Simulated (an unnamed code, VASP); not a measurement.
# Cross-check of Cu12C (Cu(111)-(r3xr3)R30-C, hcp site) between VASP and the unnamed code

Wanted: the spread between two codes on one cell, functional and k mesh. Of the first pair: The structure shown is the start of the unnamed-code relaxation below; VASP solves that cell, so the two are compared at the walk's first step.

Calculated with the unnamed code; plane waves, with VASP 6.6.1 beside it; PBE and RPBE.

**1. Set-up**

The cell holds 13 atoms: 12 Cu and 1 C. Its edges and angles: a = 4.421 Å, b = 4.421 Å, c = 24.778 Å, α = 90.0°, β = 90.0°, γ = 60.0°. Vacuum lies along c.

**2. The unnamed code: relaxation, PBE**

The unnamed code runs on its default PAW (the set named soft_2) files.

The two programs are compared at the cell with which this relaxation starts, whose forces are those of its first step.

Input file input.yaml:

```yaml
crystal:
  lattice:
    - [4.4213289857, 0.0, 0.0]
    - [2.2106644929, 3.8289832201, 0.0]
    - [0.0, 0.0, 24.7782981627]
  atoms:
    - { symbol: Cu, position: [0.0, 0.0, 0.3430421228] }
    - { symbol: Cu, position: [0.33333333, 0.33333333, 0.3430421228] }
    - { symbol: Cu, position: [0.66666667, 0.66666667, 0.3430421228] }
    - { symbol: Cu, position: [0.0, 0.66666667, 0.4271574425] }
    - { symbol: Cu, position: [0.33333333, 0.0, 0.4271574425] }
    - { symbol: Cu, position: [0.66666667, 0.33333333, 0.4271574425] }
    - { symbol: Cu, position: [0.0, 0.33333333, 0.5112727622] }
    - { symbol: Cu, position: [0.33333333, 0.66666667, 0.5112727622] }
    - { symbol: Cu, position: [0.66666667, 0.0, 0.5112727622] }
    - { symbol: Cu, position: [0.0, 0.0, 0.5953880819] }
    - { symbol: Cu, position: [0.33333333, 0.33333333, 0.5953880819] }
    - { symbol: Cu, position: [0.66666667, 0.66666667, 0.5953880819] }
    - { symbol: C, position: [0.6666666667, 1.0, 0.6569578772] }
kpoints:
  mp_grid: { grid: [7, 7, 1] }
hamiltonian:
  xc: pbe
scf:
  occupations: { method: fermi_dirac, width: 0.1 }
  convergence: { dr2_threshold: 1.0e-08 }
efield:
  axis: 3
  dipole_correction: true
  ramp_position: 0.97
  ramp_width: 0.06
relax:
  f_tol: 0.015
  max_steps: 90
  constraints: [{ sites: [0, 1, 2, 3, 4, 5] }]
output:
  write_potential: true
  write_density: true
  volumetric_format: npy
```

On the command line:

```bash
$ dft run input.yaml --threads 4 --pin off --max-ram 12288MiB --backend cpu --events-out ev --progress --plain --runs-dir out
```

Numbers of over 12 decimals in the logs are rounded to 6 here.

Log:

```text
Engine: dft, aarch64-unknown-linux-gnu
Pseudopotentials: kind: paw
Pseudopotential: Cu, paw, valence charge 19, recommended cutoff 420 eV (normal), Cu.paw
Pseudopotential: C, paw, valence charge 4, recommended cutoff 420 eV (normal), C.paw
Functional definition: PBE
  parameter kappa = 0.804
  parameter beta = 0.066725
  exchange = pbe_x(kappa = kappa, mu = beta*pi^2/3)
  correlation = pbe_c(beta = beta)
Crystal: 13 atoms, lattice volume = 419.477 Å³
Basis set: ecut = 420 eV, 8261 PW (Γ), exchange–correlation on 60×60×360 points (8 copies of the dense FFT grid, shifted against one another)
Bands: 140, of which v1, the nominal top of the filled ones, is band 116 counted from 1 (115 counted from 0)
Symmetry: 6 space group operations
Space group: P31m (ITA 157), of the structure as read, at distance tolerance 7.5e-5 Å
k-points: 8 of 49 (time reversal used)
Non-local potential: Cu, projectors of the file, l = 0: 3, l = 1: 2, l = 2: 3, l = 3: 1
Non-local potential: C, projectors of the file, l = 0: 2, l = 1: 2, l = 2: 1
PAW form: soft (Blöchl's): semilocal exchange-correlation on the pseudo side does not see the compensation charge
PAW one-centre angular grid: Cu, 590 points (default); XC on 64 Gauss nodes
PAW one-centre angular grid: C, 110 points (default); XC on 64 Gauss nodes
Initial density: superposition of atomic densities (neutral atoms: chi_scale 0, normalization atom), corrected by the library's trained network
Initial wavefunctions: pseudopotential atomic-orbital guess
Functional: x = pbe(κ = 0.804, μ = 0.219515), c = pbe(β = 0.066725)
SCF iter   1: F=—  HF=-79746.258543 eV  |F-HF|=—  |Δ(HF+E_count)|=         —  Δρ=3.12e-3  dr2=3.43e-1  ethr=1.77e-3  p=-0.145 e·Å  D=-6.24e-2 V/Å  ΔV_dip=1.55 eV  dr2_dipole=1.68e-1  V_vac-E_F(+/−)=6.20/4.66 eV  ⟨swp⟩=8.0  Hψ=4785  notcnv=0  defer=82
efield: sawtooth ramp at fractional position 0.9700 (set: `efield.ramp_position`, or a place that a band, a saddle search or an elastic batch's reference lends), width 0.0600; the density the first Hamiltonian is built on has a dipole p = -0.145 e·Å; the dipole correction subtracts the counter field D = -6.24e-2 V/Å, which shifts the + side's vacuum level by +1.55 eV against the − side's; the planar-averaged density in the ramp window peaks in size at 5.8e-5 e/Å³
preconditioner: auto → LDOS  [metal: Δε(μ)=0.095 eV  Ē_g=8.385 eV  σ=0.100 eV  W_gap=0.23  n_scr=108 (ndim 8)  ℏωp=21.1 eV  f_vac=0.599  D(μ)=5.12/eV (n_scr^D=10)  β→1.0]
SCF iter   2: F=—  HF=-79746.280423 eV  |F-HF|=—  |Δ(HF+E_count)|=   2.19e-2  Δρ=3.88e-3  dr2=5.70e-2  ethr=1.48e-4  p=-0.126 e·Å  D=-5.45e-2 V/Å  ΔV_dip=1.35 eV  dr2_dipole=9.82e-3  V_vac-E_F(+/−)=6.22/4.86 eV  ⟨swp⟩=2.5  Hψ=1819  notcnv=0  defer=97
SCF iter   3: F=—  HF=-79746.275502 eV  |F-HF|=—  |Δ(HF+E_count)|=   4.92e-3  Δρ=2.49e-3  dr2=1.71e-2  ethr=2.46e-5  p=-0.132 e·Å  D=-5.71e-2 V/Å  ΔV_dip=1.41 eV  dr2_dipole=4.56e-4  V_vac-E_F(+/−)=6.23/4.82 eV  ⟨swp⟩=2.0  Hψ=1613  notcnv=0  defer=97
SCF iter   4: F=—  HF=-79746.272585 eV  |F-HF|=—  |Δ(HF+E_count)|=   2.92e-3  Δρ=6.17e-4  dr2=1.42e-3  ethr=7.39e-6  p=-0.133 e·Å  D=-5.75e-2 V/Å  ΔV_dip=1.42 eV  dr2_dipole=6.17e-5  V_vac-E_F(+/−)=6.23/4.81 eV  ⟨swp⟩=2.8  Hψ=1771  notcnv=0  defer=97
SCF iter   5: F=—  HF=-79746.272559 eV  |F-HF|=—  |Δ(HF+E_count)|=   2.60e-5  Δρ=3.18e-4  dr2=3.49e-4  ethr=6.10e-7  p=-0.133 e·Å  D=-5.75e-2 V/Å  ΔV_dip=1.42 eV  dr2_dipole=1.83e-5  V_vac-E_F(+/−)=6.24/4.82 eV  ⟨swp⟩=2.8  Hψ=1672  notcnv=0  defer=97
SCF iter   6: F=—  HF=-79746.272564 eV  |F-HF|=—  |Δ(HF+E_count)|=   4.37e-6  Δρ=1.37e-4  dr2=6.53e-5  ethr=1.50e-7  p=-0.134 e·Å  D=-5.77e-2 V/Å  ΔV_dip=1.43 eV  dr2_dipole=7.48e-9  V_vac-E_F(+/−)=6.25/4.82 eV  ⟨swp⟩=2.0  Hψ=1630  notcnv=0  defer=97
SCF iter   7: F=—  HF=-79746.272477 eV  |F-HF|=—  |Δ(HF+E_count)|=   8.69e-5  Δρ=7.11e-5  dr2=2.44e-5  ethr=2.81e-8  p=-0.134 e·Å  D=-5.78e-2 V/Å  ΔV_dip=1.43 eV  dr2_dipole=1.66e-6  V_vac-E_F(+/−)=6.26/4.82 eV  ⟨swp⟩=2.6  Hψ=1716  notcnv=0  defer=97
SCF iter   8: F=—  HF=-79746.272466 eV  |F-HF|=—  |Δ(HF+E_count)|=   1.13e-5  Δρ=4.17e-5  dr2=7.86e-6  ethr=1.05e-8  p=-0.134 e·Å  D=-5.79e-2 V/Å  ΔV_dip=1.43 eV  dr2_dipole=2.18e-8  V_vac-E_F(+/−)=6.26/4.82 eV  ⟨swp⟩=2.0  Hψ=1517  notcnv=0  defer=97
SCF iter   9: F=—  HF=-79746.272835 eV  |F-HF|=—  |Δ(HF+E_count)|=   3.69e-4  Δρ=1.17e-5  dr2=8.47e-7  ethr=3.39e-9  p=-0.134 e·Å  D=-5.80e-2 V/Å  ΔV_dip=1.44 eV  dr2_dipole=6.15e-10  V_vac-E_F(+/−)=6.26/4.82 eV  ⟨swp⟩=2.0  Hψ=1687  notcnv=0  defer=97
SCF iter  10: F=—  HF=-79746.272836 eV  |F-HF|=—  |Δ(HF+E_count)|=   4.10e-7  Δρ=5.46e-6  dr2=1.20e-7  ethr=3.65e-10  p=-0.135 e·Å  D=-5.80e-2 V/Å  ΔV_dip=1.44 eV  dr2_dipole=1.35e-9  V_vac-E_F(+/−)=6.26/4.82 eV  ⟨swp⟩=2.1  Hψ=1567  notcnv=0  defer=97
[...]
SCF converged after 10 iterations
Free energy (F): -79747.330691 eV
Harris-Foulkes:  -79747.330691 eV  (|F-HF|=2.59e-8)
Internal energy: -79747.231745 eV  (E = F + TS)
E sigma→0 (E₀):  -79747.281218 eV
Entropy (-TS):   -0.098946 eV (-7.611 meV/atom)
Fermi energy:    2.522846 eV
Dipole field:    D = -0.025492 V/Å  (p = -0.059096 e·Å, saw-weighted, corrected)
Work function:   Φ+ = 5.4895 eV   Φ− = 4.8578 eV
Levels:          The Fermi level and band energies are counted from a zero that moves with the ramp; work functions are not
--- Per-component energies (eV) ---
  E_band       = -7585.754547
  E_kinetic    = 3679.269777
  E_local      = -570199.920447  (includes V_loc(G=0)·N_el)
  E_nonlocal   = 4704.948292
  E_hartree    = 280549.087589
  E_xc         = -1117.892565
  E_vxc        = -1439.620202  (∫ρ·V_xc dr)
  E_paw        = -20051.284194  (= ΣΔE_a)
  E_vpaw       = -5424.668525  (= ΣTr[D̂ρ^β])
  E_aug_tail   = 0.003115  (compensation charges beyond the density's cutoff)
  E_efield     = 0.000753  (sawtooth field / dipole correction)
  E_vefield    = -3.954332  (∫n·V_field dr)
  E_ewald      = 222688.555935
  E_smearing   = -0.098946  (= −TS)
  E_closure    = -0.000000  (closes the sum)
  Σ components = -79747.330691   (vs F -79747.330691, Δ=0.00e0)
--- Forces (eV/Å), atoms counted from 1 ---
  atom   1  Cu    -0.02639923     0.00000000    -0.02109866
  atom   2  Cu     0.01319962    -0.02286241    -0.02109866
  atom   3  Cu     0.01319962     0.02286241    -0.02109866
  atom   4  Cu    -0.02992921     0.05183892     0.03425242
  atom   5  Cu     0.05985842    -0.00000000     0.03425242
  atom   6  Cu    -0.02992921    -0.05183892     0.03425242
  atom   7  Cu     0.00000000     0.00000000     0.00504070
  atom   8  Cu    -0.00000000    -0.00000000     0.00504070
  atom   9  Cu     0.00000000    -0.00000000    -0.01071285
  atom  10  Cu    -0.00934664     0.00000000    -0.01074556
  atom  11  Cu     0.00467332    -0.00809443    -0.01074556
  atom  12  Cu     0.00467332     0.00809443    -0.01074556
  atom  13  C      0.00000000     0.00000000    -0.00662652
  max |Σ_I F_I| component: 3.33e-5 eV/Å
--- Band table (eV; the first three rows and the last of 8) ---
  k-point 0: bands = [... 112 lower, 1.7987, 2.0437, 2.0437, 3.8723, 4.6400, 5.6869, 5.9695, 5.9695, ... 20 higher]
  k-point 1: bands = [... 112 lower, 1.6324, 2.0664, 2.2810, 3.8288, 4.0634, 4.5143, 4.7389, 5.0287, ... 20 higher]
  k-point 2: bands = [... 112 lower, 1.4569, 1.9587, 2.1990, 2.9300, 3.1430, 3.5658, 3.7092, 4.2211, ... 20 higher]
  k-point 7: bands = [... 112 lower, 1.0540, 1.1027, 1.1654, 1.6773, 1.9779, 2.4198, 3.3037, 3.7191, ... 20 higher]
--- Relaxed structure (7 steps of the walk, 7 accepted, 0 SCFs on fresh bases) ---
  F+E_penalty+E_count = -79747.33069077 eV   max|allowed force component| = 1.075e-2 eV/Å
  atoms:
    - { symbol: Cu, position: [-1.6666667277056908e-9, 0.0, 0.343042] }
    - { symbol: Cu, position: [0.333333, 0.333333, 0.343042] }
    - { symbol: Cu, position: [0.666667, 0.666667, 0.343042] }
    - { symbol: Cu, position: [0.0, 0.666667, 0.427157] }
    - { symbol: Cu, position: [0.333333, 0.0, 0.427157] }
    - { symbol: Cu, position: [0.666667, 0.333333, 0.427157] }
    - { symbol: Cu, position: [-2.7755575615628914e-17, 0.333333, 0.510832] }
    - { symbol: Cu, position: [0.333333, 0.666667, 0.510832] }
    - { symbol: Cu, position: [0.666667, 2.7188311494819494e-19, 0.513543] }
    - { symbol: Cu, position: [0.042486, -1.6877839621223688e-19, 0.599129] }
    - { symbol: Cu, position: [0.290847, 0.375819, 0.599129] }
    - { symbol: Cu, position: [0.666667, 0.624181, 0.599129] }
    - { symbol: C, position: [0.666667, 1.000000, 0.629174] }
```

Run time: 2.2 min. Hardware: 4 threads of Arm Neoverse V1, shared host; peak memory 1.5 GiB.

[end of part 1 of 3]

[Lines on the potential files, build, host, timing and source positions are cut from VASP's logs without a mark.]

[Logs are printed without paths, hosts, clocks, repeated set-up lines and the standing remarks that a program may print on its own settings, such as how far it seeks lower states.]

[Hosts, paths, dates, database ids (printed as entryN), source tags and the programs' standing remarks are cut or masked in the printed files.]

[VASP runs that did not converge can be left out without a line of their own.]
